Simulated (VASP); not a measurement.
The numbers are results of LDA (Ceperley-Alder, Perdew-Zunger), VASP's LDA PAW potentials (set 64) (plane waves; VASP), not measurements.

The input files of a VASP run:

### INCAR
```
ALGO=Normal
EDIFF=1E-04
EDIFFG=-0.01
ENCUT=320
IBRION=2
ISIF=3
ISMEAR=0
LASPH=T
LCHARG=F
LMAXMIX=4
LREAL=F
LWAVE=F
NELM=100
NSW=50
PREC=Accurate
SIGMA=0.5
SYSTEM=ZnF2
```

**POSCAR**
```
ZnF2
1.0
  4.7560830000   0.0000000000   0.0000000000
  0.0000000000   4.7560830000   0.0000000000
  0.0000000000   0.0000000000   3.1682920000
Zn F
2 4
Direct
  0.5000000000   0.5000000000   0.5000000000
  0.0000000000   0.0000000000   0.0000000000
  0.6968600000   0.6968600000   0.0000000000
  0.3031400000   0.3031400000   0.0000000000
  0.8031400000   0.1968600000   0.5000000000
  0.1968600000   0.8031400000   0.5000000000
```

**KPOINTS**
```
Automatic mesh
0
Gamma
2 2 2
0 0 0
```

POTCAR, in this order: Zn F (LDA.64 set). Program: vasp_std.

Output

OUTCAR:
```
 ion  position               nearest neighbor table
   1  0.500  0.500  0.500-   5 2.04   6 2.04   3 2.06   4 2.06   3 2.06   4 2.06
   2  0.000  0.000  0.000-   3 2.04   4 2.04   5 2.06   6 2.06   5 2.06   6 2.06
   3  0.697  0.697  0.000-   2 2.04   1 2.06   1 2.06
   4  0.303  0.303  0.000-   2 2.04   1 2.06   1 2.06
   5  0.803  0.197  0.500-   1 2.04   2 2.06   2 2.06
   6  0.197  0.803  0.500-   1 2.04   2 2.06   2 2.06
  LATTYP: Found a simple tetragonal cell.
 ALAT       =     4.7560830000
 C/A-ratio  =     0.6661557420
 Subroutine PRICEL returns:
 Original cell was already a primitive cell.
 Subroutine GETGRP returns: Found 16 space group operations
The static configuration has the point symmetry D_2h.
 The point group associated with its full space group is D_4h.
The dynamic configuration has the point symmetry D_2h.
 Subroutine INISYM returns: Found 16 space group operations
 Subroutine IBZKPT returns following result:
 Found      6 irreducible k-points:

 Following reciprocal coordinates:
            Coordinates               Weight
  0.000000  0.000000  0.000000      1.000000
  0.500000  0.000000  0.000000      2.000000
  0.500000  0.500000  0.000000      1.000000
  0.000000  0.000000  0.500000      1.000000
  0.500000  0.000000  0.500000      2.000000
  0.500000  0.500000  0.500000      1.000000
   k-points           NKPTS =      6   k-points in BZ     NKDIM =      6   number of bands    NBANDS=     31
   number of dos      NEDOS =    301   number of ions     NIONS =      6
   total plane-waves  NPLWV =  14112
   dimension x,y,z NGX =    28 NGY =   28 NGZ =   18
   dimension x,y,z NGXF=    56 NGYF=   56 NGZF=   36
   ions per type =               2   4
   PREC   = accura    normal or accurate (medium, high low for compatibility)
   ISTART =      0    job   : 0-new  1-cont  2-samecut
   ICHARG =      2    charge: 1-file 2-atom 10-const
   ISPIN  =      1    spin polarized calculation?
   LNONCOLLINEAR =      F non collinear calculations
   LSORBIT =      F    spin-orbit coupling
   INIWAV =      1    electr: 0-lowe 1-rand  2-diag
   ENCUT  =  320.0 eV  23.52 Ry    4.85 a.u.   6.94  6.94  4.62*2*pi/ulx,y,z
   NELM   =    100;   NELMIN=  2; NELMDL= -5     # of ELM steps
   EDIFF  = 0.1E-03   stopping-criterion for ELM
   LREAL  =      F    real-space projection
   NLSPLINE    = F    spline interpolate recip. space projectors
   LMAXMIX     =    4 max onsite mixed and CHGCAR
   VOSKOWN=      0    Vosko Wilk Nusair interpolation
   EDIFFG = -.1E-01   stopping-criterion for IOM
   NSW    =     50    number of steps for IOM
   NBLOCK =      1;   KBLOCK =     50    inner block; outer block
   IBRION =      2    ionic relax: 0-MD 1-quasi-New 2-CG
   NFREE  =      1    steps in history (QN), initial steepest desc. (CG)
   ISIF   =      3    stress and relaxation
   ISYM   =      2    0-nonsym 1-usesym 2-fastsym
   TEIN   =    0.0    initial temperature
   TEBEG  =    0.0;   TEEND  =   0.0 temperature during run
   SMASS  =  -3.00    Nose mass-parameter (am)
   PSTRESS=    0.0 pullay stress
   NELECT =      52.0000    total number of electrons
   EFERMI =   0.00;   METHOD = LEGACY
   ISMEAR =     0;   SIGMA  =   0.50  broadening in eV -4-tet -1-fermi 0-gaus
   IALGO  =     38    algorithm
   LDIAG  =      T    sub-space diagonalisation (order eigenvalues)
   IMIX   =      4    mixing-type and parameters
     AMIX     =   0.40;   BMIX     =  1.00
     AMIX_MAG =   1.60;   BMIX_MAG =  1.00
     AMIN     =   0.10
   GGA     = CA    functional components
   VOSKOWN =     0    Vosko Wilk Nusair interpolation
   LHFCALC =     F    Hartree Fock is set to
   LHFONE  =     F    Hartree Fock one center treatment
   AEXX    =    0.0000 exact exchange contribution
   IVDW    =     0    specifies the selected vdW correction
   LEPSILON=     F    determine dielectric tensor
...
```

OSZICAR:
```
...
DAV:   2    -0.297474564931E+02    0.13628E-03   -0.77295E-04   414   0.300E-01    0.750E-02
DAV:   3    -0.297473626027E+02    0.93890E-04   -0.58325E-05   193   0.103E-01
   9 F= -.29747363E+02 E0= -.29747362E+02  d E =-.334185E-01
       N       E                     dE             d eps       ncg     rms          rms(c)
DAV:   1    -0.297885832751E+02   -0.41127E-01   -0.83055E-01   460   0.115E+01    0.158E+00
DAV:   2    -0.297512051517E+02    0.37378E-01   -0.12745E-01   445   0.433E+00    0.555E-01
DAV:   3    -0.297476139903E+02    0.35912E-02   -0.51564E-03   462   0.152E+00    0.272E-01
DAV:   4    -0.297465863994E+02    0.10276E-02   -0.12427E-03   540   0.615E-01    0.303E-02
DAV:   5    -0.297466028203E+02   -0.16421E-04   -0.32767E-04   289   0.216E-01
  10 F= -.29746603E+02 E0= -.29746603E+02  d E =0.759782E-03
       N       E                     dE             d eps       ncg     rms          rms(c)
DAV:   1    -0.297647202744E+02   -0.18134E-01   -0.33183E-01   460   0.735E+00    0.990E-01
DAV:   2    -0.297500622274E+02    0.14658E-01   -0.49521E-02   445   0.272E+00    0.350E-01
DAV:   3    -0.297486239177E+02    0.14383E-02   -0.21046E-03   461   0.100E+00    0.172E-01
DAV:   4    -0.297482076711E+02    0.41625E-03   -0.37762E-04   359   0.379E-01    0.179E-02
DAV:   5    -0.297482264648E+02   -0.18794E-04   -0.24859E-04   282   0.177E-01
  11 F= -.29748226E+02 E0= -.29748226E+02  d E =-.863862E-03
       N       E                     dE             d eps       ncg     rms          rms(c)
DAV:   1    -0.297483313027E+02   -0.12363E-03   -0.26968E-03   468   0.640E-01    0.954E-02
DAV:   2    -0.297481945218E+02    0.13678E-03   -0.44526E-04   314   0.258E-01    0.355E-02
DAV:   3    -0.297481825246E+02    0.11997E-04   -0.22723E-05   193   0.808E-02
  12 F= -.29748183E+02 E0= -.29748182E+02  d E =-.819922E-03
       N       E                     dE             d eps       ncg     rms          rms(c)
DAV:   1    -0.297482781549E+02   -0.83633E-04   -0.12925E-03   461   0.473E-01    0.622E-02
DAV:   2    -0.297482192816E+02    0.58873E-04   -0.18350E-04   186   0.165E-01
  13 F= -.29748219E+02 E0= -.29748219E+02  d E =-.856679E-03
       N       E                     dE             d eps       ncg     rms          rms(c)
DAV:   1    -0.297482291558E+02    0.48999E-04   -0.74383E-05   186   0.118E-01    0.215E-02
DAV:   2    -0.297482232122E+02    0.59435E-05   -0.19352E-05   186   0.101E-01
  14 F= -.29748223E+02 E0= -.29748223E+02  d E =-.860610E-03
       N       E                     dE             d eps       ncg     rms          rms(c)
DAV:   1    -0.297488521213E+02   -0.62297E-03   -0.62184E-02   372   0.189E+00    0.153E-01
DAV:   2    -0.297486975434E+02    0.15458E-03   -0.14676E-03   435   0.338E-01    0.895E-02
DAV:   3    -0.297485581858E+02    0.13936E-03   -0.62439E-05   186   0.107E-01    0.178E-02
DAV:   4    -0.297485573965E+02    0.78932E-06   -0.45172E-05   186   0.521E-02
  15 F= -.29748557E+02 E0= -.29748557E+02  d E =-.334184E-03
       N       E                     dE             d eps       ncg     rms          rms(c)
DAV:   1    -0.297494810629E+02   -0.92288E-03   -0.16229E-01   372   0.305E+00    0.246E-01
DAV:   2    -0.297490883993E+02    0.39266E-03   -0.38561E-03   435   0.550E-01    0.144E-01
DAV:   3    -0.297487285461E+02    0.35985E-03   -0.17242E-04   246   0.174E-01    0.283E-02
DAV:   4    -0.297487256100E+02    0.29361E-05   -0.10212E-04   223   0.766E-02
  16 F= -.29748726E+02 E0= -.29748726E+02  d E =-.502398E-03
       N       E                     dE             d eps       ncg     rms          rms(c)
DAV:   1    -0.297487616115E+02   -0.33065E-04   -0.67014E-03   372   0.620E-01    0.502E-02
DAV:   2    -0.297487439240E+02    0.17688E-04   -0.15075E-04   252   0.109E-01
  17 F= -.29748744E+02 E0= -.29748744E+02  d E =-.520712E-03
       N       E                     dE             d eps       ncg     rms          rms(c)
DAV:   1    -0.297488172007E+02   -0.55589E-04   -0.25637E-02   372   0.121E+00    0.102E-01
DAV:   2    -0.297487430324E+02    0.74168E-04   -0.59887E-04   427   0.212E-01
  18 F= -.29748743E+02 E0= -.29748743E+02  d E =-.519820E-03
       N       E                     dE             d eps       ncg     rms          rms(c)
DAV:   1    -0.297486772190E+02    0.13998E-03   -0.62286E-03   372   0.592E-01    0.589E-02
DAV:   2    -0.297486474303E+02    0.29789E-04   -0.13528E-04   245   0.975E-02
  19 F= -.29748647E+02 E0= -.29748647E+02  d E =-.424218E-03
       N       E                     dE             d eps       ncg     rms          rms(c)
DAV:   1    -0.297486105040E+02    0.66715E-04   -0.90034E-02   372   0.227E+00    0.116E-01
DAV:   2    -0.297487500547E+02   -0.13955E-03   -0.30628E-03   407   0.417E-01    0.505E-02
DAV:   3    -0.297487352105E+02    0.14844E-04   -0.16079E-05   186   0.114E-01
  20 F= -.29748735E+02 E0= -.29748735E+02  d E =-.877802E-04
       N       E                     dE             d eps       ncg     rms          rms(c)
DAV:   1    -0.297487295661E+02    0.20489E-04   -0.31196E-05   186   0.576E-02    0.813E-03
DAV:   2    -0.297487302777E+02   -0.71159E-06   -0.11551E-05   186   0.507E-02
  21 F= -.29748730E+02 E0= -.29748730E+02  d E =-.828474E-04
       N       E                     dE             d eps       ncg     rms          rms(c)
DAV:   1    -0.297488471851E+02   -0.11762E-03   -0.63406E-03   393   0.637E-01    0.775E-02
DAV:   2    -0.297487872849E+02    0.59900E-04   -0.25267E-04   286   0.194E-01
  22 F= -.29748787E+02 E0= -.29748787E+02  d E =-.570072E-04
       N       E                     dE             d eps       ncg     rms          rms(c)
DAV:   1    -0.297494310867E+02   -0.58390E-03   -0.56441E-02   393   0.192E+00    0.242E-01
DAV:   2    -0.297488444698E+02    0.58662E-03   -0.22879E-03   415   0.585E-01    0.136E-01
DAV:   3    -0.297485423148E+02    0.30215E-03   -0.16187E-04   250   0.178E-01    0.364E-02
DAV:   4    -0.297485313802E+02    0.10935E-04   -0.13734E-04   241   0.912E-02
  23 F= -.29748531E+02 E0= -.29748531E+02  d E =0.198897E-03
       N       E                     dE             d eps       ncg     rms          rms(c)
DAV:   1    -0.297489936261E+02   -0.45131E-03   -0.19143E-02   393   0.112E+00    0.135E-01
DAV:   2    -0.297488173710E+02    0.17626E-03   -0.79372E-04   406   0.331E-01    0.750E-02
DAV:   3    -0.297487248700E+02    0.92501E-04   -0.53492E-05   186   0.905E-02
  24 F= -.29748725E+02 E0= -.29748725E+02  d E =0.540766E-05
       N       E                     dE             d eps       ncg     rms          rms(c)
DAV:   1    -0.297487908305E+02    0.26541E-04   -0.27052E-03   379   0.419E-01    0.521E-02
DAV:   2    -0.297487618768E+02    0.28954E-04   -0.82478E-05   207   0.117E-01
  25 F= -.29748762E+02 E0= -.29748762E+02  d E =-.315991E-04
       N       E                     dE             d eps       ncg     rms          rms(c)
DAV:   1    -0.297487665634E+02    0.24267E-04   -0.43229E-04   364   0.178E-01    0.272E-02
DAV:   2    -0.297487582329E+02    0.83305E-05   -0.15414E-05   186   0.681E-02
  26 F= -.29748758E+02 E0= -.29748758E+02  d E =-.279552E-04
       N       E                     dE             d eps       ncg     rms          rms(c)
DAV:   1    -0.297487583590E+02    0.82044E-05   -0.12173E-04   186   0.962E-02    0.148E-02
DAV:   2    -0.297487569019E+02    0.14571E-05   -0.16846E-05   186   0.678E-02
  27 F= -.29748757E+02 E0= -.29748757E+02  d E =-.266242E-04
```

File OUTCAR:
```
------------------------ aborting loop because EDIFF is reached ----------------------------------------
  FORCE on cell =-STRESS in cart. coord.  units (eV):
  Direction    XX          YY          ZZ          XY          YZ          ZX
  --------------------------------------------------------------------------------------
  Total        0.0109756      0.0109756      0.0029844     -0.0000000      0.0000000      0.0000000
  in kB        0.3027801      0.3027801      0.0823310     -0.0000000      0.0000000      0.0000000
  external PRESSURE =       0.2292971 kB  Pullay stress =       0.0000000 kB
  volume of cell :       58.08
      direct lattice vectors                 reciprocal lattice vectors
     4.392969687  0.000000000  0.000000000     0.227636444 -0.000000000  0.000000000
     0.000000000  4.392969687  0.000000000    -0.000000000  0.227636444  0.000000000
     0.000000000  0.000000000  3.009496797     0.000000000  0.000000000  0.332281463
 POSITION                                       TOTAL-FORCE (eV/Angst)
 -----------------------------------------------------------------------------------
      2.19648      2.19648      1.50475        -0.000000      0.000000      0.000000
      0.00000      0.00000      0.00000        -0.000000      0.000000      0.000000
      3.06578      3.06578      0.00000        -0.001945     -0.001945     -0.000000
      1.32719      1.32719      0.00000         0.001945      0.001945      0.000000
      3.52367      0.86930      1.50475         0.001945     -0.001945     -0.000000
      0.86930      3.52367      1.50475        -0.001945      0.001945      0.000000
 -----------------------------------------------------------------------------------
    total drift:                                0.000000      0.000000      0.000000
  FREE ENERGIE OF THE ION-ELECTRON SYSTEM (eV)
  ---------------------------------------------------
  free  energy   TOTEN  =       -29.7487569019 eV

  energy  without entropy=      -29.7487566916  energy(sigma->0) =      -29.74875680

 reached required accuracy - stopping structural energy minimisation
```
(Selected blocks of OUTCAR.)

CONTCAR:
```
ZnF2
   1.00000000000000
     4.3929696866868415    0.0000000000000000    0.0000000000000000
     0.0000000000000000    4.3929696866868415    0.0000000000000000
     0.0000000000000000    0.0000000000000000    3.0094967971024063
  Zn              F
     2     4
Direct
     0.5000000000000000    0.5000000000000000    0.5000000000000000
     0.0000000000000000    0.0000000000000000    0.0000000000000000
     0.6978842636974929    0.6978842636974929    0.0000000000000000
     0.3021157363025069    0.3021157363025069    0.0000000000000000
     0.8021157363025071    0.1978842636974931    0.5000000000000000
     0.1978842636974931    0.8021157363025071    0.5000000000000000
```

At this cut-off the stress carries a Pulay error, which pulls relaxed volumes low.  Energy and stress use the plane-wave basis of the starting cell.

The structure comes from a computed database's ZnF2 entry; how it stands against other phases isn't given here. This run relaxes it. Symmetry was kept, so distortions that lower it aren't found. The k-mesh is coarse (spacing up to 1.04 per Å, 2π included), so the numbers may not be converged in it. The run is one of a series of settings (EDIFF = 1E-04, EDIFFG = -0.01, ENCUT = 320, GGA removed, IBRION = 2, ISIF = 3, NSW = 50, SIGMA = 0.5, KPOINTS 2×2×2 Γ-centred mesh, POTCAR Zn F (LDA.64 set) against the base run), some of them coarse on purpose.
